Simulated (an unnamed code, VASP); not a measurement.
# HfN (HfN strained to the junction's net) in two plane-wave programs

Aim: how closely do two programs agree when they are given the same cell, functional and k mesh? The cell is generated by rule, not measured, and may not be a known phase. The structure shown is the end of the unnamed-code relaxation below.

Main program and level: unnamed code; plane waves, with VASP 6.6.1 beside it; PBE with D3(BJ).

## Step 1: The starting structure

Symmetry: R-3m, No. 166, trigonal system. Conventional cell: a = 3.253 Å, b = 3.253 Å, c = 7.704 Å, α = 90.00°, β = 90.00°, γ = 120.00°. Hf has 6 N at 2.28 Å nearest. N has 6 Hf at 2.28 Å nearest. Farther neighbours and most contacts between anions are not listed.

## Step 2: unnamed code: relaxation, PBE with D3(BJ)

The unnamed code runs on its default PAW (the set named soft_2) files.

This run makes the geometry at which the two programs are then compared.

Input file input.yaml:

```yaml
crystal:
  lattice:
    - [3.253, 0.0, 0.0]
    - [-1.6265, 2.8171806385, 0.0]
    - [0.0, 0.0, 7.7607901758]
  atoms:
    - { symbol: Hf, position: [0.0, 0.0, 0.0] }
    - { symbol: "N", position: [0.3333333333, 0.6666666667, 0.1666666667] }
    - { symbol: Hf, position: [0.6666666667, 0.3333333333, 0.3333333333] }
    - { symbol: "N", position: [0.0, 0.0, 0.5] }
    - { symbol: Hf, position: [0.3333333333, 0.6666666667, 0.6666666667] }
    - { symbol: "N", position: [0.6666666667, 0.3333333333, 0.8333333333] }
kpoints:
  mp_grid: { grid: [12, 12, 4] }
scf:
  occupations: { method: fermi_dirac, width: 0.1 }
  max_iter: 150
hamiltonian:
  xc: pbe
  dispersion: d3bj
relax:
  f_tol: 0.01
  max_steps: 40
  cell: { fix: [a, b, angles] }
```

The run is started by

```
> dft run input.yaml --threads 4 --pin off --max-ram 10240MiB --backend cpu --events-out ev --progress --plain --runs-dir out
```

Numbers of over 12 decimals in the logs are rounded to 6 here.

Output:

```text
Engine: dft, aarch64-unknown-linux-gnu
Pseudopotentials: kind: paw
Pseudopotential: Hf, paw, valence charge 26, recommended cutoff 420 eV (normal), Hf.paw
Pseudopotential: N, paw, valence charge 5, recommended cutoff 420 eV (normal), N.paw
Functional definition: PBE
  parameter kappa = 0.804
  parameter beta = 0.066725
  exchange = pbe_x(kappa = kappa, mu = beta*pi^2/3)
  correlation = pbe_c(beta = beta)
Crystal: 6 atoms, lattice volume = 71.122 Å³
Basis set: ecut = 420 eV, 1381 PW (Γ), exchange–correlation on 48×48×108 points (8 copies of the dense FFT grid, shifted against one another)
Bands: 56, of which v1, the nominal top of the filled ones, is band 47 counted from 1 (46 counted from 0)
Symmetry: 36 space group operations
Space group: R-3m (ITA 166), of the structure as read, at distance tolerance 4.1e-5 Å
k-points: 69 of 576
Non-local potential: Hf, projectors of the file, l = 0: 3, l = 1: 2, l = 2: 2, l = 3: 3
Non-local potential: N, projectors of the file, l = 0: 2, l = 1: 2, l = 2: 1
PAW form: soft (Blöchl's): semilocal exchange-correlation on the pseudo side does not see the compensation charge
PAW one-centre angular grid: Hf, 590 points (default); XC on 64 Gauss nodes
PAW one-centre angular grid: N, 110 points (default); XC on 64 Gauss nodes
Initial density: superposition of atomic densities (neutral atoms: chi_scale 0, normalization atom), corrected by the library's trained network
Initial wavefunctions: pseudopotential atomic-orbital guess
Functional: x = pbe(κ = 0.804, μ = 0.219515), c = pbe(β = 0.066725)
SCF iter   1: F=—  HF=-48328.330202 eV  |F-HF|=—  |Δ(HF+E_count)|=         —  Δρ=5.85e-3  dr2=3.03e-2  ethr=1.77e-3  ⟨swp⟩=4.9  Hψ=11611  notcnv=0  defer=1
preconditioner: auto → Kerker (q_TF=auto, 2.853 Å⁻¹)  [metal: Δε(μ)=0.039 eV  Ē_g=18.019 eV  σ=0.100 eV  W_gap=0.10  n_scr=36 (ndim 8)  ℏωp=41.1 eV  f_vac=0.000  D(μ)=1.74/eV (n_scr^D=4)]
SCF iter   2: F=—  HF=-48328.322990 eV  |F-HF|=—  |Δ(HF+E_count)|=   7.21e-3  Δρ=1.37e-3  dr2=1.44e-3  ethr=3.26e-5  ⟨swp⟩=2.0  Hψ=6755  notcnv=0  defer=5
SCF iter   3: F=—  HF=-48328.322611 eV  |F-HF|=—  |Δ(HF+E_count)|=   3.79e-4  Δρ=7.86e-4  dr2=3.02e-4  ethr=1.55e-6  ⟨swp⟩=2.5  Hψ=6658  notcnv=0  defer=5
SCF iter   4: F=—  HF=-48328.322582 eV  |F-HF|=—  |Δ(HF+E_count)|=   2.84e-5  Δρ=2.91e-4  dr2=2.99e-5  ethr=3.25e-7  ⟨swp⟩=2.0  Hψ=7006  notcnv=0  defer=5
SCF iter   5: F=—  HF=-48328.322531 eV  |F-HF|=—  |Δ(HF+E_count)|=   5.15e-5  Δρ=7.25e-5  dr2=1.92e-6  ethr=3.21e-8  ⟨swp⟩=3.0  Hψ=7755  notcnv=0  defer=5
SCF iter   6: F=—  HF=-48328.322606 eV  |F-HF|=—  |Δ(HF+E_count)|=   7.54e-5  Δρ=1.90e-5  dr2=2.18e-7  ethr=2.07e-9  ⟨swp⟩=2.4  Hψ=6794  notcnv=0  defer=5
SCF iter   7: F=-48328.322606 eV  HF=-48328.322606 eV  |F-HF|=6.37e-9  |Δ(HF+E_count)|=   5.75e-8  Δρ=4.81e-6  dr2=1.78e-8  ethr=1.08e-10  ⟨swp⟩=6.1  Hψ=17095  notcnv=0
SCF 1 converged in 7 iterations: F = -48328.322606 eV  dr2 = 1.78e-8
  greatest PAW one-centre occupation: 0.998 electrons in one spin orbital (limit 2), on the Hf atom at site 4 (counted from 0), in its partial waves of l = 0
relax step   1: F+E_penalty+E_count = -48328.32260602 eV  Δ(F+E_penalty+E_count) = +0.000e0 eV  max|allowed force component| = 4.490e-27 eV/Å  Δτ_max = 0.0000 Å  P = -7.364 GPa  Ω = 71.122 Å³  fix = [a, b, alpha, beta, gamma]  reactions: a -9.455, b -9.455 GPa  (7 SCF iters, dr2 threshold 1.00e-7 eV, accepted)
[...]
relax step   2: F+E_penalty+E_count = -48328.32509940 eV  Δ(F+E_penalty+E_count) = -2.493e-3 eV  max|allowed force component| = 1.114e-26 eV/Å  Δτ_max = 0.0000 Å  P = -3.493 GPa  Ω = 70.054 Å³  energy of the carried Pulay correction = +3.134e-3 eV  fix = [a, b, alpha, beta, gamma]  (7 SCF iters, dr2 threshold 6.00e-7 eV, rejected (line search))
[...]
relax step   3: F+E_penalty+E_count = -48328.32932221 eV  Δ(F+E_penalty+E_count) = -6.716e-3 eV  max|allowed force component| = 1.176e-28 eV/Å  Δτ_max = 0.0000 Å  P = -5.548 GPa  Ω = 70.610 Å³  energy of the carried Pulay correction = +1.495e-3 eV  fix = [a, b, alpha, beta, gamma]  reactions: a -8.288, b -8.288 GPa  (9 SCF iters, accepted)
[...]
relax step   4: F+E_penalty+E_count = -48328.32935640 eV  Δ(F+E_penalty+E_count) = -3.419e-5 eV  max|allowed force component| = 1.779e-27 eV/Å  Δτ_max = 0.0000 Å  P = -5.508 GPa  Ω = 70.600 Å³  energy of the carried Pulay correction = +1.527e-3 eV  fix = [a, b, alpha, beta, gamma]  reactions: a -8.263, b -8.263 GPa  (3 SCF iters, dr2 threshold 1.10e-8 eV, accepted)
[...]
relax step   5: F+E_penalty+E_count = -48328.32777116 eV  Δ(F+E_penalty+E_count) = +1.585e-3 eV  max|allowed force component| = 7.620e-29 eV/Å  Δτ_max = 0.0000 Å  P = -5.533 GPa  Ω = 70.600 Å³  fix = [a, b, alpha, beta, gamma]  reactions: a -8.275, b -8.275 GPa  stress off target by 4.83e-2 GPa on what of the cell is left free  SCF on the basis re-selected at this cell (its energy is not comparable with the rows above)  (6 SCF iters)
basis re-selected at this cell: Δ(F+E_penalty+E_count) = +1.585e-3 eV, ΔP = -0.025 GPa vs the last step (what re-selecting the basis moved, of the pressure what is left beyond the Pulay correction that the steps carried, after the strain that the cell walked since its last selection, with what the two solves' SCF thresholds leave and, on support functions, any second-order correction that the steps lacked; it is no m [...]
SCF converged after 6 iterations
Free energy (F): -48328.327771 eV
Harris-Foulkes:  -48328.327771 eV  (|F-HF|=1.46e-11)
Internal energy: -48328.270743 eV  (E = F + TS)
E sigma→0 (E₀):  -48328.299257 eV
Entropy (-TS):   -0.057028 eV (-9.505 meV/atom)
Fermi energy:    23.401362 eV
--- Per-component energies (eV) ---
  E_band       = 498.050456
  E_kinetic    = 1667.138512
  E_local      = -14334.435498  (includes V_loc(G=0)·N_el)
  E_nonlocal   = -3595.891166
  E_hartree    = 6789.659034
  E_xc         = -1084.031332
  E_vxc        = -1033.349858  (∫ρ·V_xc dr)
  E_paw        = -21163.277779  (= ΣΔE_a)
  E_vpaw       = 4215.270423  (= ΣTr[D̂ρ^β])
  E_aug_tail   = 0.000290  (compensation charges beyond the density's cutoff)
  E_ewald      = -16605.164218
  E_disp       = -2.268585  (pairwise vdW)
  E_smearing   = -0.057028  (= −TS)
  E_closure    = -0.000000  (closes the sum)
  Σ components = -48328.327771   (vs F -48328.327771, Δ=0.00e0)
--- Forces (eV/Å), atoms counted from 1 ---
  atom   1  Hf     0.00000000    -0.00000000     0.00000000
  atom   2  N      0.00000000     0.00000000     0.00000000
  atom   3  Hf    -0.00000000    -0.00000000     0.00000000
  atom   4  N      0.00000000     0.00000000     0.00000000
  atom   5  Hf     0.00000000    -0.00000000     0.00000000
  atom   6  N     -0.00000000    -0.00000000     0.00000000
  max |Σ_I F_I| component: 5.33e-29 eV/Å
--- Stress (GPa, compression-positive) ---
       -8.274923       0.000000       0.000000
        0.000000      -8.274923      -0.000000
       -0.000000      -0.000000      -0.048346
  P = ⅓ Tr σ = -5.5327 GPa (-55.327 kbar)
--- Relaxed structure (4 steps of the walk, 3 accepted, 1 SCFs on fresh bases) ---
  F+E_penalty+E_count = -48328.32777116 eV   max|allowed force component| = 7.620e-29 eV/Å   (the final SCF, on the basis selected at the relaxed cell)
  cell:  # Å, volume = 70.5995 Å³
    - [3.253000, 0, 0]
    - [-1.626500, 2.817181, 0]
    - [0, 0, 7.703765]
  atoms:
    - { symbol: Hf, position: [0, 0, 0] }
    - { symbol: N, position: [0.333333, 0.666667, 0.166667] }
    - { symbol: Hf, position: [0.666667, 0.333333, 0.333333] }
    - { symbol: N, position: [0, 0, 0.5] }
    - { symbol: Hf, position: [0.333333, 0.666667, 0.666667] }
    - { symbol: N, position: [0.666667, 0.333333, 0.833333] }
```

Run time: 18 s. Hardware: 4 threads of Arm Neoverse V1, shared host; peak memory 0.55 GiB.

## Step 3: VASP: single point, PBE with D3(BJ)

The same cell, functional, mesh and smearing now go to VASP, with its own data sets.

Lines of VASP's logs that name or quote its potential files are left out.

Input file INCAR:

```
SYSTEM = HfN
PREC = Accurate
ENCUT = 600
EDIFF = 1E-06
NELM = 120
ISMEAR = -1
SIGMA = 0.1
LREAL = .FALSE.
ALGO = Normal
GGA = PE
IVDW = 12
NBANDS = 28
LASPH = .TRUE.
LORBIT = 11
LWAVE = .FALSE.
LCHARG = .FALSE.
ISIF = 2
GGA_COMPAT = .FALSE.
KPAR = 2
```

Input file POSCAR:

```
HfN
1.0
    3.2530000000      0.0000000000      0.0000000000
   -1.6265000000      2.8171806385      0.0000000000
    0.0000000000      0.0000000000      7.7037650961
Hf N
3 3
Direct
    0.0000000000      0.0000000000      0.0000000000
    0.6666666667      0.3333333333      0.3333333333
    0.3333333333      0.6666666667      0.6666666667
    0.3333333333      0.6666666667      0.1666666667
    0.0000000000      0.0000000000      0.5000000000
    0.6666666667      0.3333333333      0.8333333333
```

Input file KPOINTS:

```
Automatic mesh
0
Gamma
12 12 4
0 0 0
```

PAW data sets: Hf_pv and N (PBE family, release 64).

The run is started by

```
> mpirun -np 2 vasp_std
```

Output:

```text
[banner, memory and clock lines left out]
running    2 mpi-ranks, on    1 nodes
 distrk:  each k-point on    1 cores,    2 groups
 distr:  one band on    1 cores,    1 groups

 POSCAR found type information on POSCAR HfN
 POSCAR found :  2 types and       6 ions
 LDA part: xc-table for (Slater+PW92), standard interpolation
 POSCAR, INCAR and KPOINTS ok, starting setup
 FFT: planning ... GRIDC
 FFT: planning ... GRID_SOFT
 FFT: planning ... GRID
 WAVECAR not read
 entering main loop
       N       E                     dE             d eps       ncg     rms          rms(c)
DAV:   1     0.239500910693E+03    0.23950E+03   -0.27069E+04  3872   0.176E+03
DAV:   2    -0.593664186996E+02   -0.29887E+03   -0.29114E+03  4844   0.418E+02
DAV:   3    -0.740626970342E+02   -0.14696E+02   -0.14487E+02  4860   0.802E+01
DAV:   4    -0.742866988985E+02   -0.22400E+00   -0.22223E+00  5076   0.984E+00
DAV:   5    -0.742895040089E+02   -0.28051E-02   -0.27848E-02  4984   0.856E-01    0.814E+01
DAV:   6    -0.654613443173E+02    0.88282E+01   -0.54481E+01  4532   0.342E+01    0.672E+01
DAV:   7    -0.653209208781E+02    0.14042E+00   -0.41158E+00  4428   0.115E+01    0.291E+01
DAV:   8    -0.652801344734E+02    0.40786E-01   -0.22014E-01  4988   0.295E+00    0.459E+00
DAV:   9    -0.652694731296E+02    0.10661E-01   -0.79569E-02  4528   0.150E+00    0.366E+00
DAV:  10    -0.652674820308E+02    0.19911E-02   -0.13235E-02  4616   0.645E-01    0.494E-01
DAV:  11    -0.652674614234E+02    0.20607E-04   -0.73598E-04  4756   0.175E-01    0.141E-01
DAV:  12    -0.652674552129E+02    0.62105E-05   -0.30069E-05  5040   0.340E-02    0.890E-02
DAV:  13    -0.652674562590E+02   -0.10461E-05   -0.12395E-06  3420   0.759E-03    0.219E-03
DAV:  14    -0.652674563091E+02   -0.50136E-07   -0.83436E-08  2744   0.226E-03
   1 F= -.67535310E+02 E0= -.67506821E+02  d E =-.569789E-01
```

From OUTCAR (step 3):

```text
ion  position               nearest neighbor table
   1  0.000  0.000  0.000-   4 2.28   6 2.28   4 2.28   6 2.28   6 2.28   4 2.28   2 3.18   3 3.18
                             3 3.18   2 3.18   3 3.18   2 3.18
   2  0.667  0.333  0.333-   4 2.28   4 2.28   5 2.28   4 2.28   5 2.28   5 2.28   1 3.18   1 3.18
                             1 3.18   3 3.18   3 3.18   3 3.18
   3  0.333  0.667  0.667-   6 2.28   6 2.28   5 2.28   6 2.28   5 2.28   5 2.28   1 3.18   1 3.18
                             1 3.18   2 3.18   2 3.18   2 3.18
   4  0.333  0.667  0.167-   2 2.28   2 2.28   1 2.28   2 2.28   1 2.28   1 2.28
   5  0.000  0.000  0.500-   2 2.28   3 2.28   3 2.28   2 2.28   2 2.28   3 2.28
   6  0.667  0.333  0.833-   3 2.28   3 2.28   1 2.28   3 2.28   1 2.28   1 2.28

  LATTYP: Found a hexagonal cell.
 ALAT       =     3.2530000000
 C/A-ratio  =     2.3682032266

 Subroutine GETGRP returns: Found 12 space group operations
 (whereof 12 operations were pure point group operations)

The static configuration has the point symmetry D_3d.

 Found     69 irreducible k-points:

   k-points           NKPTS =     69   k-points in BZ     NKDIM =     69   number of bands    NBANDS=     28

   dimension x,y,z NGX =    28 NGY =   28 NGZ =   64
   dimension x,y,z NGXF=    56 NGYF=   56 NGZF=  128

   ENCUT  =  600.0 eV  44.10 Ry    6.64 a.u.   6.50  6.50 15.39*2*pi/ulx,y,z

   NELECT =      45.0000    total number of electrons

 k-points in reciprocal lattice and weights: Automatic mesh
   0.00000000  0.00000000  0.00000000       0.002
   0.08333333 -0.00000000  0.00000000       0.010
   0.16666667 -0.00000000  0.00000000       0.010
   0.25000000  0.00000000  0.00000000       0.010
   0.33333333 -0.00000000  0.00000000       0.010
   0.41666667  0.00000000  0.00000000       0.010
   0.50000000  0.00000000  0.00000000       0.005
   0.08333333  0.08333333  0.00000000       0.010
   0.16666667  0.08333333  0.00000000       0.021
[...]
0.33333333  0.25000000  0.50000000       0.021
   0.33333333  0.33333333  0.50000000       0.003

 average (electrostatic) potential at core
       1 -34.9757       2 -34.9757       3 -34.9757       4 -61.7376       5 -61.7376
       6 -61.7376

 E-fermi :   8.1997

 k-point     1 :       0.0000    0.0000    0.0000
  band No.  band energies     occupation
    ...
     20       5.1475      2.00000
     21       5.3209      2.00000
     22       7.6835      1.98860
     23       7.6835      1.98860
     24       8.1626      1.18346
     25       9.4194      0.00001
     26       9.4194      0.00001
     27       9.8730      0.00000
     28      10.1405      0.00000

 k-point     2 :       0.0833   -0.0000    0.0000
  band No.  band energies     occupation
    ...
     19       4.4783      2.00000
     20       4.8697      2.00000
     21       4.9854      2.00000
     22       7.7604      1.97559
     23       8.0049      1.75049
     24       8.4196      0.19969
     25       8.6976      0.01367
     26       9.2033      0.00009
     27      10.1161      0.00000
     28      10.1930      0.00000

 k-point     3 :       0.1667   -0.0000    0.0000
  band No.  band energies     occupation
    ...
     19       3.2181      2.00000
     20       4.2809      2.00000
     21       4.2960      2.00000
     22       7.5759      1.99610
     23       7.8066      1.96149
     24       8.7490      0.00820
     25       9.0424      0.00044
     26       9.3476      0.00002
     27      10.0093      0.00000
     28      10.9221      0.00000

 Edisp (eV)   -2.26785

  Total      -4.73873    -4.73873    -1.05668     0.00000     0.00000     0.00000
  in kB    -107.54017  -107.54017   -23.98025     0.00000     0.00000     0.00000
  external pressure =      -79.69 kB  Pullay stress =        0.00 kB

  energy-cutoff  :      600.00
  volume of cell :       70.60
      direct lattice vectors                 reciprocal lattice vectors
     3.253000000  0.000000000  0.000000000     0.307408546  0.177482407  0.000000000
    -1.626500000  2.817180639  0.000000000     0.000000000  0.354964814  0.000000000
     0.000000000  0.000000000  7.703765096     0.000000000  0.000000000  0.129806658

 POSITION                                       TOTAL-FORCE (eV/Angst)
 -----------------------------------------------------------------------------------
      0.00000      0.00000      0.00000         0.000000      0.000000      0.000000
      1.62650      0.93906      2.56792         0.000000     -0.000000     -0.000000
     -0.00000      1.87812      5.13584         0.000000      0.000000      0.000000
     -0.00000      1.87812      1.28396         0.000000      0.000000      0.000000
      0.00000      0.00000      3.85188        -0.000000      0.000000      0.000000
      1.62650      0.93906      6.41980        -0.000000      0.000000     -0.000000
 -----------------------------------------------------------------------------------
    total drift:                               -0.000000      0.000000      0.000000

  FREE ENERGIE OF THE ION-ELECTRON SYSTEM (eV)
  ---------------------------------------------------
  free  energy   TOTEN  =       -67.5353100697 eV

  energy  without entropy=      -67.4783311239  energy(sigma->0) =      -67.50682060

 total charge
# of ion       s       p       d       tot
------------------------------------------
    1        0.286   6.546   1.728   8.559
    2        0.286   6.546   1.728   8.559
    3        0.286   6.546   1.728   8.559
    4        1.230   2.489   0.000   3.719
    5        1.230   2.489   0.000   3.719
    6        1.230   2.489   0.000   3.719
--------------------------------------------------
tot          4.547  27.103   5.184  36.834

[... 3 further parts left out ...]
```

Harder data sets than Hf_pv exist (the GW ones), and pressures, volumes and forces can shift noticeably with them.

## Step 4: Side by side

Known differences besides the potentials themselves: the data sets hold 93 valence electrons in the unnamed code (on its default PAW (the set named soft_2) files) and 45 in VASP; the cutoff is 420 eV in the unnamed code and 600 eV in VASP; the unnamed code's pressure holds a Pulay correction, VASP's none. Total energies have different zeros and are not compared.

Both answers:

```csv
quantity,unnamed code,VASP,difference
pressure (GPa),-5.53,-7.97,+2.44
```

## Step 5: What came out

```
difference in pressure (single point, PBE with D3(BJ)) : 2.4 GPa
```

**Reading.** The difference in pressure is 2.4 GPa (single point, PBE with D3(BJ)), beyond the 1 GPa picked in this series as the mark of a large difference. The data sets hold unlike numbers of valence electrons (93 in the unnamed code and 45 in VASP), so part of the differences may come from the potentials. What causes the difference of the single point, PBE with D3(BJ) pair stays open here. How closely two codes agree says nothing of how well the functional describes the real material.

[Lines on the potential files, build, host, timing and source positions are cut from VASP's logs without a mark.]

[Logs are printed without paths, hosts, clocks, repeated set-up lines and the standing remarks that a program may print on its own settings, such as how far it seeks lower states.]

[Hosts, paths, dates, database ids (printed as entryN), source tags and the programs' standing remarks are cut or masked in the printed files.]

[VASP runs that did not converge can be left out without a line of their own.]
